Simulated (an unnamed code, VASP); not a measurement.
# Cross-check of HfC between VASP and the unnamed code

One calculation is typed for both programs; each brings its own data sets and cutoff. How far apart do they land? The cell is generated by rule, not measured, and may not be a known phase. The cell is taken from a series of runs on this material, whose earlier steps may have relaxed or scaled it; both programs get it as it stands.

Main program and level: unnamed code; plane waves, with VASP 6.6.1 beside it; zone-centre phonons at PBEsol.

The structure was built from a prototype and need not be the compound's stable phase.

## (1) Set-up

The structure is tetragonal, space group P4/nmm (No. 129). The conventional cell has a = 4.248 Å, b = 4.248 Å, c = 2.859 Å, α = 90.00°, β = 90.00°, γ = 90.00°. Nearest to Hf lie 4 C at 2.27 Å. Nearest to C lie 4 Hf at 2.27 Å. Farther neighbours are not listed.

Structure file:

```cif
data_structure
_symmetry_space_group_name_H-M 'P 1'
_symmetry_Int_Tables_number 1
_cell_length_a 4.2481
_cell_length_b 4.2481
_cell_length_c 2.8593
_cell_angle_alpha 90.000
_cell_angle_beta 90.000
_cell_angle_gamma 90.000
_cell_volume 51.60
loop_
_atom_site_label
_atom_site_type_symbol
_atom_site_fract_x
_atom_site_fract_y
_atom_site_fract_z
_atom_site_occupancy
Hf1 Hf 0.50000 0.50000 0.00000 1
Hf2 Hf 0.00000 0.00000 0.00000 1
C3 C 0.00000 0.50000 0.71855 1
C4 C 0.50000 0.00000 0.28145 1
```

## (2) VASP: zone-centre phonons, PBEsol

Second derivatives magnify differences that forces hide, and they need a tight electronic threshold.

Lines of VASP's logs that name or quote its potential files are left out.

The input, INCAR:

```
SYSTEM = HfC
PREC = Accurate
ENCUT = 600
EDIFF = 1E-08
NELM = 120
ISMEAR = 1
SIGMA = 0.2
LREAL = .FALSE.
ALGO = Normal
GGA = PS
NBANDS = 20
LASPH = .TRUE.
LORBIT = 11
LWAVE = .FALSE.
LCHARG = .FALSE.
ISIF = 2
IBRION = 8
GGA_COMPAT = .FALSE.
KPAR = 2
```

The input, POSCAR:

```
HfC
1.0
    4.2481115977      0.0000000000      0.0000000000
    0.0000000000      4.2481115977      0.0000000000
    0.0000000000      0.0000000000      2.8592715205
Hf C
2 2
Direct
    0.5000000000      0.5000000000      0.0000000000
    0.0000000000      0.0000000000      0.0000000000
    0.0000000000      0.5000000000      0.7185518264
    0.5000000000      0.0000000000      0.2814481736
```

The input, KPOINTS:

```
Automatic mesh
0
Gamma
10 10 14
0 0 0
```

PAW data sets: Hf_pv and C (PBE family, release 64).

On the command line:

```sh
mpirun -np 2 vasp_std
```

Numbers of over 12 decimals in the logs are rounded to 6 here.

Output:

```text
[banner, memory and clock lines left out]
running    2 mpi-ranks, on    1 nodes
 distrk:  each k-point on    1 cores,    2 groups
 distr:  one band on    1 cores,    1 groups

 POSCAR found type information on POSCAR HfC
 POSCAR found :  2 types and       4 ions
|                                                                             |
|               ----> ADVICE to this user running VASP <----                  |
|                                                                             |
|     You enforced a specific xc type in the INCAR file but a different       |
|     [... a line on the potential file left out ...]
|     I HOPE YOU KNOW WHAT YOU ARE DOING!                                     |
|                                                                             |

 LDA part: xc-table for (Slater+PW92), standard interpolation
 POSCAR, INCAR and KPOINTS ok, starting setup
 FFT: planning ... GRIDC
 FFT: planning ... GRID_SOFT
 FFT: planning ... GRID
 WAVECAR not read
 entering main loop
       N       E                     dE             d eps       ncg     rms          rms(c)
DAV:   1     0.987129909855E+02    0.98713E+02   -0.16601E+04  6720   0.151E+03
DAV:   2    -0.391598886272E+02   -0.13787E+03   -0.13270E+03  8516   0.322E+02
DAV:   3    -0.453519115565E+02   -0.61920E+01   -0.61008E+01  8612   0.482E+01
DAV:   4    -0.454294405786E+02   -0.77529E-01   -0.77390E-01  8820   0.571E+00
DAV:   5    -0.454302368769E+02   -0.79630E-03   -0.79598E-03  8396   0.517E-01    0.731E+01
DAV:   6    -0.406050608218E+02    0.48252E+01   -0.50679E+01  7396   0.247E+01    0.555E+01
DAV:   7    -0.401449786640E+02    0.46008E+00   -0.48148E+00  7272   0.961E+00    0.306E+01
DAV:   8    -0.400517477703E+02    0.93231E-01   -0.38527E-01  7860   0.373E+00    0.693E+00
DAV:   9    -0.400365542307E+02    0.15194E-01   -0.14868E-01  7796   0.173E+00    0.326E+00
DAV:  10    -0.400354539504E+02    0.11003E-02   -0.45885E-03  7956   0.398E-01    0.177E+00
DAV:  11    -0.400346164754E+02    0.83748E-03   -0.35645E-03  7604   0.261E-01    0.663E-01
DAV:  12    -0.400346054499E+02    0.11025E-04   -0.19220E-04  8480   0.842E-02    0.590E-02
DAV:  13    -0.400346083581E+02   -0.29082E-05   -0.12888E-05  8168   0.172E-02    0.362E-02
DAV:  14    -0.400346065763E+02    0.17819E-05   -0.68866E-06  7768   0.119E-02    0.157E-03
DAV:  15    -0.400346065865E+02   -0.10268E-07   -0.34731E-07  8020   0.384E-03    0.413E-03
DAV:  16    -0.400346066168E+02   -0.30275E-07   -0.58190E-09  4952   0.588E-04    0.418E-04
DAV:  17    -0.400346066185E+02   -0.17340E-08   -0.10946E-09  4544   0.209E-04
   1 F= -.40034607E+02 E0= -.40034357E+02  d E =-.748358E-03
 Linear response reoptimize wavefunctions to high precision
DAV:   1    -0.400346066210E+02   -0.24779E-08   -0.15770E-10  4636   0.828E-05
DAV:   2    -0.400346066211E+02   -0.37289E-10   -0.20527E-11  4380   0.273E-05
 Linear response DOF=           4
 Linear response progress:
  Degree of freedom:   1/  4
       N       E                     dE             d eps       ncg     rms          rms(c)
RMM:   1    -0.237406973756E+00   -0.23741E+00    0.43319E+00 18437   0.118E+01
RMM:   2    -0.234428270108E+00    0.29787E-02   -0.54033E-02 26286   0.135E+00    0.835E-01
RMM:   3    -0.234427853274E+00    0.41683E-06   -0.30644E-03 32741   0.228E-01    0.446E-01
RMM:   4    -0.234086549039E+00    0.34130E-03   -0.39603E-04 36797   0.863E-02    0.211E-01
RMM:   5    -0.233850344819E+00    0.23620E-03   -0.23894E-05 35892   0.398E-02    0.200E-02
RMM:   6    -0.233817630545E+00    0.32714E-04   -0.34884E-05 37240   0.118E-02    0.421E-03
RMM:   7    -0.233819316765E+00   -0.16862E-05   -0.23616E-05 38353   0.409E-03    0.281E-03
RMM:   8    -0.233817489178E+00    0.18276E-05   -0.66806E-06 38429   0.160E-03    0.122E-03
RMM:   9    -0.233817379641E+00    0.10954E-06   -0.10507E-06 37327   0.844E-04    0.154E-04
RMM:  10    -0.233817348706E+00    0.30935E-07   -0.26596E-06 39922   0.444E-04    0.610E-05
RMM:  11    -0.233817246006E+00    0.10270E-06   -0.13346E-06 40669   0.283E-04    0.409E-05
RMM:  12    -0.233817263602E+00   -0.17595E-07   -0.11731E-06 40362   0.215E-04    0.117E-05
RMM:  13    -0.233817215136E+00    0.48466E-07   -0.37893E-07 39705   0.182E-04    0.565E-06
RMM:  14    -0.233817225513E+00   -0.10377E-07   -0.42298E-07 38411   0.163E-04    0.737E-06
RMM:  15    -0.233817212118E+00    0.13395E-07   -0.18711E-07 36889   0.152E-04    0.228E-06
RMM:  16    -0.233817210168E+00    0.19505E-08   -0.11361E-07 32347   0.146E-04    0.162E-06
RMM:  17    -0.233817209209E+00    0.95892E-09   -0.61283E-08 29955   0.143E-04    0.229E-06
 first order change of Fermi-energy  -0.18280E-04
 force on displaced ion       1 direction 1 : -16.317   0.000   0.000
 Linear response progress:
  Degree of freedom:   2/  4
       N       E                     dE             d eps       ncg     rms          rms(c)
RMM:   1    -0.202942823479E+00   -0.20294E+00    0.39480E+00 12636   0.106E+01
RMM:   2    -0.202313887722E+00    0.62894E-03   -0.35714E-02 17375   0.115E+00    0.530E-01
RMM:   3    -0.201916540106E+00    0.39735E-03   -0.19955E-03 20861   0.187E-01    0.328E-01
RMM:   4    -0.201481536697E+00    0.43500E-03   -0.21334E-04 23971   0.733E-02    0.167E-01
RMM:   5    -0.201186086034E+00    0.29545E-03   -0.36355E-05 24443   0.325E-02    0.852E-03
RMM:   6    -0.201203368810E+00   -0.17283E-04   -0.11506E-05 23271   0.973E-03    0.582E-03
RMM:   7    -0.201203679172E+00   -0.31036E-06    0.95562E-07 25423   0.346E-03    0.326E-03
RMM:   8    -0.201203032661E+00    0.64651E-06   -0.23894E-06 24133   0.115E-03    0.734E-04
RMM:   9    -0.201202774213E+00    0.25845E-06   -0.35528E-06 24622   0.566E-04    0.118E-04
RMM:  10    -0.201202933711E+00   -0.15950E-06   -0.15972E-06 26224   0.315E-04    0.362E-05
RMM:  11    -0.201203071964E+00   -0.13825E-06   -0.10945E-06 26842   0.214E-04    0.535E-05
RMM:  12    -0.201203128853E+00   -0.56888E-07   -0.76952E-07 25392   0.172E-04    0.233E-05
RMM:  13    -0.201203153327E+00   -0.24474E-07   -0.49260E-07 25928   0.153E-04    0.348E-06
RMM:  14    -0.201203157152E+00   -0.38254E-08   -0.31562E-07 24164   0.142E-04    0.256E-06
RMM:  15    -0.201203166198E+00   -0.90462E-08   -0.21721E-07 22600   0.136E-04    0.227E-06
RMM:  16    -0.201203166777E+00   -0.57826E-09   -0.16093E-07 18832   0.133E-04    0.162E-06
RMM:  17    -0.201203162712E+00    0.40648E-08   -0.14048E-07 17751   0.131E-04    0.282E-06
RMM:  18    -0.201203164664E+00   -0.19523E-08   -0.12132E-07 17674   0.130E-04    0.153E-06
RMM:  19    -0.201203166848E+00   -0.21837E-08   -0.98103E-08 18762   0.129E-04    0.627E-07
 first order change of Fermi-energy  -0.11200E-03
 force on displaced ion       1 direction 3 :   0.000   0.000  -1.822
 Linear response progress:
  Degree of freedom:   3/  4
       N       E                     dE             d eps       ncg     rms          rms(c)
RMM:   1    -0.129234815553E+00   -0.12923E+00    0.63012E-02 35855   0.182E+00
RMM:   2    -0.126331329012E+00    0.29035E-02   -0.60626E-03 28531   0.354E-01    0.803E-01
RMM:   3    -0.126354165067E+00   -0.22836E-04   -0.20284E-03 27771   0.215E-01    0.397E-01
RMM:   4    -0.127104345522E+00   -0.75018E-03   -0.70824E-04 28211   0.122E-01    0.660E-02
RMM:   5    -0.127135175731E+00   -0.30830E-04   -0.41792E-05 30241   0.403E-02    0.152E-02
RMM:   6    -0.127126592050E+00    0.85837E-05   -0.27127E-06 31179   0.885E-03    0.470E-03
RMM:   7    -0.127105432691E+00    0.21159E-04   -0.43321E-07 30353   0.356E-03    0.966E-04
RMM:   8    -0.127107828201E+00   -0.23955E-05   -0.26949E-07 32398   0.999E-04    0.577E-04
RMM:   9    -0.127108124393E+00   -0.29619E-06   -0.86876E-08 31729   0.417E-04    0.269E-04
RMM:  10    -0.127109319323E+00   -0.11949E-05   -0.53181E-08 30942   0.234E-04    0.778E-05
RMM:  11    -0.127109207801E+00    0.11152E-06   -0.76401E-09 32979   0.930E-05    0.186E-05
RMM:  12    -0.127109164968E+00    0.42833E-07   -0.33206E-08 33764   0.621E-05    0.883E-06
RMM:  13    -0.127109176151E+00   -0.11183E-07   -0.26314E-08 33146   0.538E-05    0.914E-07
RMM:  14    -0.127109177858E+00   -0.17071E-08   -0.11868E-08 27858   0.495E-05    0.352E-07
 first order change of Fermi-energy   0.10346E-04
 force on displaced ion       3 direction 1 :  -8.233   0.000  -0.001
 Linear response progress:
  Degree of freedom:   4/  4
       N       E                     dE             d eps       ncg     rms          rms(c)
RMM:   1    -0.109148981400E+00   -0.10915E+00   -0.64518E-03 13769   0.145E+00
RMM:   2    -0.105467240232E+00    0.36817E-02   -0.29350E-03 10901   0.260E-01    0.683E-01
RMM:   3    -0.105683884883E+00   -0.21664E-03   -0.81089E-04 10701   0.133E-01    0.366E-01
RMM:   4    -0.106329343962E+00   -0.64546E-03   -0.41199E-04 10309   0.100E-01    0.540E-02
RMM:   5    -0.106282730122E+00    0.46614E-04   -0.41155E-05 11590   0.236E-02    0.207E-02
RMM:   6    -0.106157572119E+00    0.12516E-03   -0.53820E-06 10864   0.106E-02    0.309E-03
RMM:   7    -0.106155482873E+00    0.20892E-05   -0.11936E-06 11385   0.225E-03    0.164E-03
RMM:   8    -0.106149517364E+00    0.59655E-05   -0.93640E-08 11890   0.875E-04    0.276E-04
RMM:   9    -0.106150133193E+00   -0.61583E-06   -0.62202E-08 11987   0.266E-04    0.122E-04
RMM:  10    -0.106150577942E+00   -0.44475E-06   -0.50540E-09 12342   0.116E-04    0.383E-05
RMM:  11    -0.106150554672E+00    0.23271E-07   -0.52772E-09 12997   0.638E-05    0.229E-05
RMM:  12    -0.106150598503E+00   -0.43831E-07   -0.75054E-09 12210   0.525E-05    0.287E-06
RMM:  13    -0.106150601889E+00   -0.33860E-08    0.25669E-10 11541   0.465E-05    0.126E-06
 first order change of Fermi-energy  -0.24324E+00
 force on displaced ion       3 direction 3 :   0.000   0.000  -5.793
 Linear response finished
```

OUTCAR, selected parts (step 2):

```text
ion  position               nearest neighbor table
   1  0.500  0.500  0.000-   3 2.27   4 2.27   4 2.27   3 2.27   3 2.96   4 2.96   3 2.96   4 2.96
                             2 3.00   2 3.00   2 3.00   2 3.00
   2  0.000  0.000  0.000-   3 2.27   4 2.27   3 2.27   4 2.27   3 2.96   3 2.96   4 2.96   4 2.96
                             1 3.00   1 3.00   1 3.00   1 3.00
   3  0.000  0.500  0.719-   1 2.27   2 2.27   2 2.27   1 2.27   1 2.96   2 2.96   2 2.96   1 2.96

  LATTYP: Found a simple tetragonal cell.
 ALAT       =     4.2481115977
 C/A-ratio  =     0.6730688342

 Subroutine GETGRP returns: Found 16 space group operations
 (whereof  8 operations were pure point group operations)

The static configuration has the point symmetry D_2d.
 The point group associated with its full space group is D_4h.

 Found    168 irreducible k-points:

   k-points           NKPTS =    168   k-points in BZ     NKDIM =    168   number of bands    NBANDS=     20

   dimension x,y,z NGX =    36 NGY =   36 NGZ =   24
   dimension x,y,z NGXF=    72 NGYF=   72 NGZF=   48

   ENCUT  =  600.0 eV  44.10 Ry    6.64 a.u.   8.48  8.48  5.71*2*pi/ulx,y,z

   NELECT =      28.0000    total number of electrons

 k-points in reciprocal lattice and weights: Automatic mesh
   0.00000000  0.00000000  0.00000000       0.001
   0.10000000  0.00000000  0.00000000       0.003
   0.20000000  0.00000000  0.00000000       0.003
   0.30000000  0.00000000  0.00000000       0.003
   0.40000000  0.00000000  0.00000000       0.003
   0.50000000  0.00000000  0.00000000       0.001
   0.10000000  0.10000000  0.00000000       0.003
   0.20000000  0.10000000  0.00000000       0.006
   0.30000000  0.10000000  0.00000000       0.006
[...]
0.50000000  0.40000000  0.50000000       0.003
   0.50000000  0.50000000  0.50000000       0.001

 average (electrostatic) potential at core
       1 -35.5124       2 -35.5124       3 -48.2685       4 -48.2685

  Total       -0.2598830     -0.2598830     -0.2425266      0.0000000      0.0000000      0.0000000
  in kB       -8.0693992     -8.0693992     -7.5304819      0.0000000      0.0000000      0.0000000
  external PRESSURE =      -7.8897601 kB  Pullay stress =       0.0000000 kB

  energy-cutoff  :      600.00
  volume of cell :       51.60
      direct lattice vectors                 reciprocal lattice vectors
     4.248111598  0.000000000  0.000000000     0.235398712  0.000000000  0.000000000
     0.000000000  4.248111598  0.000000000     0.000000000  0.235398712  0.000000000
     0.000000000  0.000000000  2.859271521     0.000000000  0.000000000  0.349739433

 POSITION                                       TOTAL-FORCE (eV/Angst)
 -----------------------------------------------------------------------------------
      2.12406      2.12406      0.00000         0.000000     -0.000000      0.000000
      0.00000      0.00000      0.00000         0.000000      0.000000      0.000000
      0.00000      2.12406      2.05453         0.000000      0.000000     -0.023021
      2.12406      0.00000      0.80474        -0.000000      0.000000      0.023021
 -----------------------------------------------------------------------------------
    total drift:                                0.000000      0.000000     -0.000000

 Eigenvectors and eigenvalues of the dynamical matrix
 ----------------------------------------------------

   1 f  =   14.684165 THz    92.263333 2PiTHz  489.811037 cm-1    60.728801 meV
             X         Y         Z           dx          dy          dz
      2.124056  2.124056  0.000000     0.025716   -0.076975    0.000000
      0.000000  0.000000  0.000000    -0.025716    0.076975    0.000000
      0.000000  2.124056  2.054535    -0.222579   -0.666237    0.000000
      2.124056  0.000000  0.804737     0.222579    0.666237   -0.000000

   2 f  =   14.684165 THz    92.263333 2PiTHz  489.811037 cm-1    60.728801 meV
             X         Y         Z           dx          dy          dz
      2.124056  2.124056  0.000000     0.076975    0.025716    0.000000
      0.000000  0.000000  0.000000    -0.076975   -0.025716   -0.000000
      0.000000  2.124056  2.054535    -0.666237    0.222579   -0.000000
      2.124056  0.000000  0.804737     0.666237   -0.222579    0.000000

   3 f  =   11.674525 THz    73.353204 2PiTHz  389.420235 cm-1    48.281934 meV
             X         Y         Z           dx          dy          dz
      2.124056  2.124056  0.000000    -0.000000   -0.000000    0.000000
      0.000000  0.000000  0.000000    -0.000000   -0.000000    0.000000
      0.000000  2.124056  2.054535     0.000000    0.000000    0.707107
      2.124056  0.000000  0.804737     0.000000    0.000000   -0.707107

   4 f  =   11.401176 THz    71.635700 2PiTHz  380.302287 cm-1    47.151453 meV
             X         Y         Z           dx          dy          dz
      2.124056  2.124056  0.000000     0.111621   -0.137870    0.000000
      0.000000  0.000000  0.000000     0.111621   -0.137870    0.000000
      0.000000  2.124056  2.054535    -0.430712    0.531996   -0.000000
      2.124056  0.000000  0.804737    -0.430712    0.531996    0.000000

   5 f  =   11.401176 THz    71.635700 2PiTHz  380.302287 cm-1    47.151453 meV
             X         Y         Z           dx          dy          dz
      2.124056  2.124056  0.000000     0.137870    0.111621   -0.000000
      0.000000  0.000000  0.000000     0.137870    0.111621   -0.000000
      0.000000  2.124056  2.054535    -0.531996   -0.430712    0.000000
      2.124056  0.000000  0.804737    -0.531996   -0.430712   -0.000000

   6 f  =   10.302455 THz    64.732232 2PiTHz  343.652896 cm-1    42.607510 meV
             X         Y         Z           dx          dy          dz
      2.124056  2.124056  0.000000     0.000000    0.000000   -0.177516
      0.000000  0.000000  0.000000     0.000000    0.000000   -0.177516
      0.000000  2.124056  2.054535    -0.000000   -0.000000    0.684462
      2.124056  0.000000  0.804737    -0.000000   -0.000000    0.684462

   7 f  =    5.840574 THz    36.697406 2PiTHz  194.820564 cm-1    24.154661 meV
             X         Y         Z           dx          dy          dz
      2.124056  2.124056  0.000000     0.702230   -0.016924   -0.000000
      0.000000  0.000000  0.000000    -0.702230    0.016924    0.000000
      0.000000  2.124056  2.054535     0.081133    0.001955    0.000000
      2.124056  0.000000  0.804737    -0.081133   -0.001955    0.000000

   8 f  =    5.840574 THz    36.697406 2PiTHz  194.820564 cm-1    24.154661 meV
             X         Y         Z           dx          dy          dz
      2.124056  2.124056  0.000000     0.016924    0.702230   -0.000000
      0.000000  0.000000  0.000000    -0.016924   -0.702230    0.000000
      0.000000  2.124056  2.054535     0.001955   -0.081133    0.000000
      2.124056  0.000000  0.804737    -0.001955    0.081133    0.000000

   9 f/i=    0.000551 THz     0.003460 2PiTHz    0.018368 cm-1     0.002277 meV
             X         Y         Z           dx          dy          dz
      2.124056  2.124056  0.000000    -0.000000    0.000000    0.684462
      0.000000  0.000000  0.000000    -0.000000    0.000000    0.684462
      0.000000  2.124056  2.054535    -0.000000    0.000000    0.177516
      2.124056  0.000000  0.804737    -0.000000    0.000000    0.177516

  10 f/i=    0.002692 THz     0.016916 2PiTHz    0.089802 cm-1     0.011134 meV
             X         Y         Z           dx          dy          dz
      2.124056  2.124056  0.000000    -0.673560    0.121859   -0.000000
      0.000000  0.000000  0.000000    -0.673560    0.121859   -0.000000
      0.000000  2.124056  2.054535    -0.174557    0.031580   -0.000000
      2.124056  0.000000  0.804737    -0.174557    0.031580   -0.000000

  11 f/i=    0.002692 THz     0.016916 2PiTHz    0.089802 cm-1     0.011134 meV
             X         Y         Z           dx          dy          dz
      2.124056  2.124056  0.000000     0.121859    0.673560   -0.000000
      0.000000  0.000000  0.000000     0.121859    0.673560   -0.000000
      0.000000  2.124056  2.054535     0.031580    0.174557   -0.000000
      2.124056  0.000000  0.804737     0.031580    0.174557   -0.000000

  12 f/i=    1.303743 THz     8.191660 2PiTHz   43.488190 cm-1     5.391846 meV
             X         Y         Z           dx          dy          dz
      2.124056  2.124056  0.000000     0.000000    0.000000   -0.707107
      0.000000  0.000000  0.000000     0.000000    0.000000    0.707107
      0.000000  2.124056  2.054535     0.000000    0.000000    0.000000
      2.124056  0.000000  0.804737     0.000000    0.000000   -0.000000

 ELASTIC MODULI CONTR FROM IONIC RELAXATION (kBar)
 Direction    XX          YY          ZZ          XY          YZ          ZX
 --------------------------------------------------------------------------------
 XX        -697.0617   -697.0617   -743.1091      0.0000      0.0000     -0.0000
 YY        -697.0617   -697.0617   -743.1091      0.0000      0.0000      0.0000
 ZZ        -743.1091   -743.1091   -792.1984      0.0000      0.0000     -0.0000
 XY           0.0000      0.0000      0.0000      0.0000      0.0000      0.0000
 YZ           0.0000      0.0000      0.0000      0.0000   -117.7897     -0.0000
 ZX          -0.0000      0.0000     -0.0000      0.0000     -0.0000   -127.5861
 --------------------------------------------------------------------------------
```

Energies printed during the response cycles are not total energies of the cell. Harder data sets than Hf_pv exist (the GW ones), and pressures, volumes and forces can shift noticeably with them. The PAW data sets were made with PBE, which is usual practice but a small mismatch for other functionals.

[end of part 1 of 2]

[Lines on the potential files, build, host, timing and source positions are cut from VASP's logs without a mark.]

[Logs are printed without paths, hosts, clocks, repeated set-up lines and the standing remarks that a program may print on its own settings, such as how far it seeks lower states.]

[Hosts, paths, dates, database ids (printed as entryN), source tags and the programs' standing remarks are cut or masked in the printed files.]
